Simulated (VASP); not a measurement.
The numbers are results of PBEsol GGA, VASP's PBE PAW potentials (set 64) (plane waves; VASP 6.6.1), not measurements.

VASP input:

### POSCAR
```
ZnF2
1.0
  4.7200633293   0.0000000000   0.0000000000
  0.0000000000   4.7200633293   0.0000000000
  0.0000000000   0.0000000000   3.1400927731
Zn F
2 4
direct
  0.0000000000   0.0000000000   1.0000000000
  0.5000000000   0.5000000000   0.5000000000
  0.3035869626   0.3035869626   0.0000000000
  0.8035869626   0.1964130374   0.5000000000
  0.1964130374   0.8035869626   0.5000000000
  0.6964130374   0.6964130374   1.0000000000
```

### INCAR
```
ALGO = Normal
EDIFF = 1E-7
ENCUT = 520
GGA = PS
ISIF = 2
ISMEAR = -5
LASPH = .True.
LCHARG = .True.
LEFG = .True.
LMAXMIX = 4
LORBIT = 11
LREAL = .False.
LWAVE = .False.
NEDOS = 601
NELM = 100
PREC = Accurate
SYSTEM = ZnF2
```

File KPOINTS:
```
Automatic mesh
0
Gamma
5 5 8
0 0 0
```

POTCAR, in this order: Zn F (PBE.64 set). Program: vasp_std.

Output of the run:

OUTCAR:
```
 ion  position               nearest neighbor table
   1  0.000  0.000  0.000-   3 2.03   6 2.03   5 2.05   4 2.05   4 2.05   5 2.05
   2  0.500  0.500  0.500-   4 2.03   5 2.03   3 2.05   6 2.05   3 2.05   6 2.05
   3  0.304  0.304  0.000-   1 2.03   2 2.05   2 2.05
   4  0.804  0.196  0.500-   2 2.03   1 2.05   1 2.05
   5  0.196  0.804  0.500-   2 2.03   1 2.05   1 2.05
   6  0.696  0.696  0.000-   1 2.03   2 2.05   2 2.05
  LATTYP: Found a simple tetragonal cell.
 ALAT       =     4.7200633293
 C/A-ratio  =     0.6652649666
 Subroutine PRICEL returns:
 Original cell was already a primitive cell.
 Subroutine GETGRP returns: Found 16 space group operations
The static configuration has the point symmetry D_2h.
 The point group associated with its full space group is D_4h.
The dynamic configuration has the point symmetry D_2h.
 Subroutine INISYM returns: Found 16 space group operations
 Subroutine IBZKPT returns following result:
 Found     30 irreducible k-points:

 Following reciprocal coordinates:
            Coordinates               Weight
  0.000000  0.000000  0.000000      1.000000
  0.200000  0.000000  0.000000      4.000000
  0.400000  0.000000  0.000000      4.000000
  0.200000  0.200000  0.000000      4.000000
  0.400000  0.200000  0.000000      8.000000
  0.400000  0.400000  0.000000      4.000000
  0.000000  0.000000  0.125000      2.000000
  0.200000  0.000000  0.125000      8.000000
  0.400000  0.000000  0.125000      8.000000
  0.200000  0.200000  0.125000      8.000000
  0.400000  0.200000  0.125000     16.000000
  0.400000  0.400000  0.125000      8.000000
  0.000000  0.000000  0.250000      2.000000
  0.200000  0.000000  0.250000      8.000000
  0.400000  0.000000  0.250000      8.000000
  0.200000  0.200000  0.250000      8.000000
  0.400000  0.200000  0.250000     16.000000
  0.400000  0.400000  0.250000      8.000000
...
```

**OSZICAR**
```
       N       E                     dE             d eps       ncg     rms          rms(c)
DAV:   1     0.613432094850E+03    0.61343E+03   -0.27403E+04  1860   0.229E+03
DAV:   2     0.408542454578E+02   -0.57258E+03   -0.55117E+03  2119   0.546E+02
DAV:   3    -0.255022906589E+02   -0.66357E+02   -0.65951E+02  2189   0.196E+02
DAV:   4    -0.269729132394E+02   -0.14706E+01   -0.14692E+01  2140   0.316E+01
DAV:   5    -0.269868484829E+02   -0.13935E-01   -0.13934E-01  2168   0.299E+00    0.139E+01
DAV:   6    -0.246563837175E+02    0.23305E+01   -0.68152E+00  3004   0.463E+01    0.890E+00
DAV:   7    -0.247521237856E+02   -0.95740E-01   -0.20236E+00  1888   0.101E+01    0.544E+00
DAV:   8    -0.247754463777E+02   -0.23323E-01   -0.74231E-01  2963   0.190E+01    0.192E+00
DAV:   9    -0.247087205756E+02    0.66726E-01   -0.24698E-01  3242   0.159E+01    0.223E-01
DAV:  10    -0.247138080434E+02   -0.50875E-02   -0.60141E-02  2641   0.263E+00    0.235E-01
DAV:  11    -0.247132190808E+02    0.58896E-03   -0.40831E-03  2891   0.128E+00    0.901E-02
DAV:  12    -0.247132855535E+02   -0.66473E-04   -0.15037E-03  2066   0.321E-01    0.377E-02
DAV:  13    -0.247132579604E+02    0.27593E-04   -0.87947E-05  2732   0.152E-01    0.120E-02
DAV:  14    -0.247132577890E+02    0.17144E-06   -0.14781E-05  2897   0.613E-02    0.620E-03
DAV:  15    -0.247132574787E+02    0.31028E-06   -0.20442E-06  2249   0.191E-02    0.419E-03
DAV:  16    -0.247132572478E+02    0.23091E-06   -0.27397E-06  2175   0.128E-02    0.147E-03
DAV:  17    -0.247132572321E+02    0.15677E-07   -0.44254E-08  1147   0.209E-03
   1 F= -.24713257E+02 E0= -.24713257E+02  d E =0.000000E+00
```

OUTCAR:
```
------------------------ aborting loop because EDIFF is reached ----------------------------------------
  FORCE on cell =-STRESS in cart. coord.  units (eV):
  Direction    XX          YY          ZZ          XY          YZ          ZX
  --------------------------------------------------------------------------------------
  Total       -0.0255755     -0.0255755     -0.0602390      0.0000000      0.0000000      0.0000000
  in kB       -0.5857292     -0.5857292     -1.3795912      0.0000000      0.0000000      0.0000000
  external PRESSURE =      -0.8503499 kB  Pullay stress =       0.0000000 kB
  volume of cell :       69.96
      direct lattice vectors                 reciprocal lattice vectors
     4.720063329  0.000000000  0.000000000     0.211861564  0.000000000  0.000000000
     0.000000000  4.720063329  0.000000000     0.000000000  0.211861564  0.000000000
     0.000000000  0.000000000  3.140092773     0.000000000  0.000000000  0.318461928
 POSITION                                       TOTAL-FORCE (eV/Angst)
 -----------------------------------------------------------------------------------
      0.00000      0.00000      0.00000         0.000000     -0.000000      0.000000
      2.36003      2.36003      1.57005         0.000000     -0.000000      0.000000
      1.43295      1.43295      0.00000         0.006736      0.006736      0.000000
      3.79298      0.92708      1.57005         0.006736     -0.006736      0.000000
      0.92708      3.79298      1.57005        -0.006736      0.006736      0.000000
      3.28711      3.28711      0.00000        -0.006736     -0.006736      0.000000
 -----------------------------------------------------------------------------------
    total drift:                               -0.000000      0.000000      0.000000
  FREE ENERGIE OF THE ION-ELECTRON SYSTEM (eV)
  ---------------------------------------------------
  free  energy   TOTEN  =       -24.7132572321 eV

  energy  without entropy=      -24.7132572321  energy(sigma->0) =      -24.71325723

 total charge

# of ion       s       p       d       tot
------------------------------------------
    1        0.339   0.360   9.945  10.643
    2        0.339   0.360   9.945  10.643
    3        1.733   4.346   0.000   6.079
    4        1.733   4.346   0.000   6.079
    5        1.733   4.346   0.000   6.079
    6        1.733   4.346   0.000   6.079
--------------------------------------------------
tot          7.609  18.104  19.889  45.602

 Electric field gradients after diagonalization (V/A^2)
 (convention: |V_zz| > |V_xx| > |V_yy|)
----------------------------------------------------------------------
 ion       V_xx      V_yy      V_zz     asymmetry (V_yy - V_xx)/ V_zz
----------------------------------------------------------------------
   1     -13.937    -7.304    21.241       0.312
   2     -13.937    -7.304    21.241       0.312
   3      64.870    27.678   -92.549       0.402
   4      64.870    27.678   -92.549       0.402
   5      64.870    27.678   -92.549       0.402
   6      64.870    27.678   -92.549       0.402
```
(Selected blocks of OUTCAR.)

### OUTCAR
```
 val. band max:       -1.3392612727   @ k =   0.0000   0.0000   0.0000

 cond. band min:       2.0070395341   @ k =   0.0000   0.0000   0.0000


 Fermi energy:        -1.3347729745

 k-point     1 :       0.0000    0.0000    0.0000
  band No.  band energies     occupation
      1     -23.0603      2.00000
      2     -22.2772      2.00000
      3     -22.2772      2.00000
      4     -22.2457      2.00000
      5      -7.5843      2.00000
      6      -6.6742      2.00000
      7      -5.8952      2.00000
      8      -5.8952      2.00000
      9      -5.8304      2.00000
     10      -4.7066      2.00000
     11      -4.7066      2.00000
     12      -4.5650      2.00000
     13      -4.3989      2.00000
     14      -4.3268      2.00000
     15      -4.2849      2.00000
     16      -4.2849      2.00000
     17      -4.2337      2.00000
     18      -3.8321      2.00000
     19      -3.3721      2.00000
     20      -2.9394      2.00000
     21      -2.8368      2.00000
     22      -2.8368      2.00000
     23      -2.4766      2.00000
     24      -1.6607      2.00000
     25      -1.6607      2.00000
     26      -1.3393      2.00000
     27       2.0070      0.00000
     28       7.8561      0.00000
     29       8.1200      0.00000
     30       8.1200      0.00000
     31      11.9525      0.00000

 k-point     2 :       0.2000    0.0000    0.0000
  band No.  band energies     occupation
      1     -22.9991      2.00000
      2     -22.4039      2.00000
      3     -22.2644      2.00000
      4     -22.2011      2.00000
      5      -7.3929      2.00000
      6      -6.6167      2.00000
      7      -5.8871      2.00000
      8      -5.8809      2.00000
      9      -5.7192      2.00000
     10      -5.0894      2.00000
     11      -5.0748      2.00000
     12      -4.6889      2.00000
     13      -4.4519      2.00000
     14      -4.3937      2.00000
     15      -4.1834      2.00000
     16      -4.0705      2.00000
     17      -4.0470      2.00000
...
```

The compound is ZnF2 in the rutile structure. It was relaxed first.
